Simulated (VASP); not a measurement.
# SnI2 (P-4m2) in VASP: further runs

The runs below take SnI2 through single point, relaxation of cell and atoms, with PBE.

All numbers are computed with VASP 6.6.1; they aren't measurements. Logs are shortened: lines on timing, memory, paths and dates and some standing lists are left out, and cuts for length are marked.

## Step 1: The cell of the first run

It takes space group P-4m2 (No. 115, tetragonal). Conventional cell: a = 5.012 Å, b = 5.012 Å, c = 6.948 Å, α = 90.00°, β = 90.00°, γ = 90.00°. Within 4.1 Å of Sn (site symmetry -4m2) lie 4 I at 3.09 Å. Within 4.1 Å of I (site symmetry 2mm) lie 2 Sn at 3.09 Å.

## Step 2: Single point, PBE (atoms taken out)

INCAR

```
PREC = Accurate
ENCUT = 520
EDIFF = 1E-7
ISMEAR = 0
SIGMA = 0.02
LREAL = False
LASPH = True
NELM = 100
ALGO = Normal
ISIF = 2
LWAVE = False
LCHARG = False
GGA = PE
NBANDS = 21
```

KPOINTS

```
Automatic mesh
0
Gamma
  6 6 4
```

POSCAR

```
SnI2
1.0
    5.0122578482      0.0000000000      0.0000000000
    0.0000000000      5.0122578482      0.0000000000
    0.0000000000      0.0000000000      6.9479115348
Sn I
1 2
Direct
    0.0000000000      0.0000000000      0.0000000000
    0.5000000000      0.0000000000      0.2612829688
    0.0000000000      0.5000000000      0.7387170312
```

Potentials or basis: VASP PAW PBE potentials, release 64 (Sn_d, I).

Run with:

```console
$ cat potpaw_PBE.64/Sn_d/POTCAR potpaw_PBE.64/I/POTCAR > POTCAR
$ mpirun -np 1 vasp_std > vasp.out
```

OUTCAR:

```text
PREC = Accurate
   ENCUT = 520
   EDIFF = 1E-7
   ISMEAR = 0
   LREAL = False
   LASPH = True
   NELM = 100
   ISIF = 2
   GGA = PE

 ion  position               nearest neighbor table
   1  0.000  0.000  0.000-   2 3.09   3 3.09   3 3.09   2 3.09
   2  0.500  0.000  0.261-   1 3.09   1 3.09
   3  0.000  0.500  0.739-   1 3.09   1 3.09

  LATTYP: Found a simple tetragonal cell.
 ALAT       =     5.0122578482
 C/A-ratio  =     1.3861839804

  Lattice vectors:

 A1 = (   5.0122578482,   0.0000000000,   0.0000000000)
 A2 = (   0.0000000000,   5.0122578482,   0.0000000000)
 A3 = (   0.0000000000,   0.0000000000,   6.9479115348)

Analysis of symmetry for initial positions (statically):
=====================================================================
 Subroutine PRICEL returns:
 Original cell was already a primitive cell.

 Routine SETGRP: Setting up the symmetry group for a
 simple tetragonal supercell.

 Subroutine GETGRP returns: Found  8 space group operations
 (whereof  8 operations were pure point group operations)
 out of a pool of 16 trial point group operations.

The static configuration has the point symmetry D_2d.

Analysis of symmetry for dynamics (positions and initial velocities):
=====================================================================
 Subroutine PRICEL returns:
 Original cell was already a primitive cell.

 Routine SETGRP: Setting up the symmetry group for a
 simple tetragonal supercell.

 Subroutine GETGRP returns: Found  8 space group operations
 (whereof  8 operations were pure point group operations)
 out of a pool of 16 trial point group operations.

The dynamic configuration has the point symmetry D_2d.

 Subroutine INISYM returns: Found  8 space group operations
 (whereof  8 operations are pure point group operations),
 and found     1 'primitive' translations

----------------------------------------------------------------------------------------

                                     Primitive cell

  volume of cell :     174.5505

  direct lattice vectors                    reciprocal lattice vectors
     5.012257848  0.000000000  0.000000000     0.199510885  0.000000000  0.000000000
     0.000000000  5.012257848  0.000000000     0.000000000  0.199510885  0.000000000
     0.000000000  0.000000000  6.947911535     0.000000000  0.000000000  0.143928142

  length of vectors
     5.012257848  5.012257848  6.947911535     0.199510885  0.199510885  0.143928142

  position of ions in fractional coordinates (direct lattice)
     0.000000000  0.000000000  0.000000000
[... 81 lines left out ...]
   LREAL  =      F    real-space projection
   EDIFFG = 0.1E-05   stopping-criterion for IOM
   NSW    =      0    number of steps for IOM
   IBRION =     -1    ionic relax: 0-MD 1-quasi-New 2-CG
   NFREE  =      0    steps in history (QN), initial steepest desc. (CG)
   ISIF   =      2    stress and relaxation
   ISYM   =      2    0-nonsym 1-usesym 2-fastsym
   POTIM  = 0.5000    time-step for ionic-motion
   TEBEG  =    0.0;   TEEND  =   0.0 temperature during run
   PSTRESS=    0.0 pullay stress
   NELECT =      28.0000    total number of electrons
   NUPDOWN=      -1.0000    fix difference up-down
   EMIN   =  10.00;   EMAX   =-10.00  energy-range for DOS
   EFERMI =   0.00;   METHOD = LEGACY
   ISMEAR =     0;   SIGMA  =   0.02  broadening in eV -4-tet -1-fermi 0-gaus
   EFERMI_NEDOS =   21; number of points for ismear=-14 and -15
   IALGO  =     38    algorithm
   IMIX   =      4    mixing-type and parameters
     AMIX     =   0.40;   BMIX     =  1.00
     AMIX_MAG =   1.60;   BMIX_MAG =  1.00
  volume/ion in A,a.u.               =      58.18       392.64
  Fermi-wavevector in a.u.,A,eV,Ry     =   0.889516  1.680942 10.765459  0.791239
  Thomas-Fermi vector in A             =   2.011087
   LORBIT       =      0    0 simple, 1 ext, 2 COOP (PROOUT), +10 PAW based schemes
   GGA     = PE    functional components
   LHFCALC =     F    Hartree Fock is set to
   AEXX    =    0.0000 exact exchange contribution
   IVDW    =     0    specifies the selected vdW correction
   LEPSILON=     F    determine dielectric tensor
   LRPA    =     F    only Hartree local field effects (RPA)
 non-spin polarized calculation
 Gauss-broadening in eV      SIGMA  =   0.02
  energy-cutoff  :      520.00
  volume of cell :      174.55
 maximum number of plane-waves:      4724
 NGX is ok and might be reduce to    40
   NGX = 19   NGY = 19   NGZ = 25

 number of electron      28.0000005 magnetization

 Free energy of the ion-electron system (eV)
  ---------------------------------------------------
  ext. energy  EPLUGINS =         0.00000000
  ---------------------------------------------------
  free energy    TOTEN  =        -8.02147011 eV

  energy without entropy =       -8.02147011  energy(sigma->0) =       -8.02147011

 E-fermi :   0.8994     XC(G=0):  -6.5571

 val. band max:        0.7314420835   @ k =   0.5000   0.5000   0.5000
 cond. band min:       1.7697969552   @ k =   0.0000   0.0000   0.5000
 fundamental gap:      1.0383548716
 Fermi energy:         0.8993567408

 k-point     1 :       0.0000    0.0000    0.0000
  band No.  band energies     occupation
      1     -20.7194      2.00000
      2     -20.7190      2.00000
      3     -20.7190      2.00000
      4     -20.7140      2.00000
      5     -20.7073      2.00000
      6     -11.4161      2.00000
[... 565 lines left out ...]
     20       7.4545      0.00000
     21       8.0323      0.00000

 [... further k-points ...]

------------------------ aborting loop because EDIFF is reached ----------------------------------------

  FORCE on cell =-STRESS in cart. coord.  units (eV):
  Direction    XX          YY          ZZ          XY          YZ          ZX
  --------------------------------------------------------------------------------------
  -------------------------------------------------------------------------------------
  Total       -0.0210990     -0.0210990     -0.0391412      0.0000000     -0.0000000      0.0000000
  in kB       -0.1936653     -0.1936653     -0.3592722      0.0000000     -0.0000000      0.0000000
  external PRESSURE =      -0.2488676 kB  Pullay stress =       0.0000000 kB

 VOLUME and BASIS-vectors are now :
 -----------------------------------------------------------------------------
  energy-cutoff  :      520.00
  volume of cell :      174.55
      direct lattice vectors                 reciprocal lattice vectors
     5.012257848  0.000000000  0.000000000     0.199510885  0.000000000  0.000000000
     0.000000000  5.012257848  0.000000000     0.000000000  0.199510885  0.000000000
     0.000000000  0.000000000  6.947911535     0.000000000  0.000000000  0.143928142

 POSITION                                       TOTAL-FORCE (eV/Angst)
 -----------------------------------------------------------------------------------
      0.00000      0.00000      0.00000        -0.000000      0.000000      0.000000
      2.50613      0.00000      1.81537        -0.000000      0.000000     -0.004242
      0.00000      2.50613      5.13254         0.000000      0.000000      0.004242
 -----------------------------------------------------------------------------------
    total drift:                               -0.000000      0.000000     -0.000000

  FREE ENERGIE OF THE ION-ELECTRON SYSTEM (eV)
  ---------------------------------------------------
  free  energy   TOTEN  =        -8.0214701086 eV

  energy  without entropy=       -8.0214701086  energy(sigma->0) =       -8.02147011
```

stdout:

```text
POSCAR found type information on POSCAR SnI
 POSCAR found :  2 types and       3 ions
 scaLAPACK will be used
 LDA part: xc-table for (Slater+PW92), standard interpolation
 POSCAR, INCAR and KPOINTS ok, starting setup
 FFT: planning ... GRIDC
 FFT: planning ... GRID_SOFT
 FFT: planning ... GRID
 WAVECAR not read
 entering main loop
```

Wall time 72 s (1 thread of AMD EPYC 9R45 (Zen 5), shared host); peak memory 0.29 GiB.

Results:

* Free energy: -8.0215 eV
* Pressure: 0.0 GPa
* Largest force: 0.004 eV/Å
* Band gap on the k mesh: 1.04 eV (least direct gap 1.61 eV)

Forces in eV/Å, atoms in the order of the input:
```
Sn   0.000  0.000  0.000
I    0.000  0.000 -0.004
I    0.000  0.000  0.004
```

Caveat: the cell differs from its parent crystal (atoms taken out); spin-orbit coupling is left out, which moves the levels of the heavy elements; this functional lacks dispersion, which binds the layers, so the pressure and a relaxed spacing across them are unreliable. A k mesh can miss the band edges.

## Step 3: Relaxation of cell and atoms, PBE (atoms taken out)

INCAR

```
SYSTEM = SnI2
PREC = Accurate
ENCUT = 600
EDIFF = 1E-6
ISMEAR = 0
SIGMA = 0.02
LREAL = .False.
LASPH = .True.
NELM = 100
ALGO = Normal
ISIF = 3
LWAVE = .False.
LCHARG = .False.
GGA = PE
IBRION = 2
NSW = 100
EDIFFG = -0.01
```

KPOINTS

```
regular mesh
0
Gamma
  6 6 4
  0 0 0
```

POSCAR

```
SnI2
1.0
    4.9448424201      0.0000000000      0.0000000000
    0.0000000000      4.9448424201      0.0000000000
    0.0000000000      0.0000000000      6.9876068508
Sn I
1 2
Direct
    0.0000000000      0.0000000000      0.0000000000
    0.5000000000      0.0000000000      0.2666589080
    0.0000000000      0.5000000000      0.7333410920
```

Potentials or basis: VASP PAW PBE potentials, release 64 (Sn_d, I).

Run with:

```console
$ cat potpaw_PBE.64/Sn_d/POTCAR potpaw_PBE.64/I/POTCAR > POTCAR
$ mpirun -np 1 vasp_std > vasp.out
```

It took 4.7 min on 1 thread of AMD EPYC 9R45 (Zen 5), shared host; peak memory 0.34 GiB.

Results (log left out):

| Property | Result |
| --- | --- |
| Free energy | -8.0215 eV |
| Relaxed volume | 57.52 Å³/atom |
| Relaxed cell | a = 5.021 Å, b = 5.021 Å, c = 6.846 Å, α = 90.00°, β = 90.00°, γ = 90.00° |
| Space group after relaxing (to 0.1 Å) | P-4m2 (No. 115) |
| Energy gained by relaxing | 0.6 meV/atom |
| Ionic steps | 8 |
| Pressure after relaxing | 0.0 GPa |
| Largest force after relaxing | 0.004 eV/Å |
| Band gap on the k mesh | 0.99 eV (least direct gap 1.60 eV) |

Forces on the atoms (eV/Å):
```
Sn   0.000  0.000  0.000
I    0.000  0.000  0.004
I    0.000  0.000 -0.004
```

The path:
| step | energy change (eV) | largest force (eV/Å) | pressure (GPa) | volume (Å³) |
| --- | --- | --- | --- | --- |
| 1 | 0.0000 | 0.0233 | 0.01 | 170.86 |
| 2 | -0.0002 | 0.0205 | 0.01 | 170.91 |
| 3 | -0.0007 | 0.0115 | 0.03 | 171.05 |
| 4 | -0.0013 | 0.0055 | 0.06 | 171.33 |
| 5 | -0.0014 | 0.0352 | 0.11 | 171.86 |
| 6 | -0.0016 | 0.0210 | 0.09 | 171.61 |
| 7 | -0.0018 | 0.0134 | 0.05 | 172.04 |
| 8 | -0.0019 | 0.0041 | 0.02 | 172.55 |

Final structure:
```
Sn I
1.0
     5.02054    0.00000    0.00000
     0.00000    5.02054    0.00000
     0.00000    0.00000    6.84582
Sn I
1 2
Cartesian
  0.0000 0.0000 0.0000
  2.5103 0.0000 1.8057
  5.0205 2.5103 5.0401
```

Levels at points of the mesh, in eV from the valence-band top:
| k point | band 12 | band 13 | band 14 | band 15 | band 16 | band 17 |
| --- | --- | --- | --- | --- | --- | --- |
| (0.00, 0.00, 0.00) | -1.23 | -1.23 | -1.22 | 1.17 | 2.81 | 2.81 |
| (0.50, 0.00, 0.00) | -1.85 | -1.22 | -0.54 | 2.52 | 2.61 | 2.89 |
| (0.50, 0.50, 0.00) | -2.06 | -1.34 | -0.50 | 2.05 | 2.05 | 4.20 |
| (0.00, 0.00, 0.50) | -1.37 | -1.37 | -0.61 | 0.99 | 2.95 | 2.95 |
| (0.50, 0.00, 0.50) | -1.39 | -1.22 | -1.03 | 2.45 | 2.77 | 2.79 |
| (0.50, 0.50, 0.50) | -1.74 | -1.73 | 0.00 | 2.60 | 2.60 | 4.00 |

Caveat: the cell differs from its parent crystal (atoms taken out); spin-orbit coupling is left out, which moves the levels of the heavy elements; this functional lacks dispersion, which binds the layers, so the pressure and a relaxed spacing across them are unreliable. A k mesh can miss the band edges.
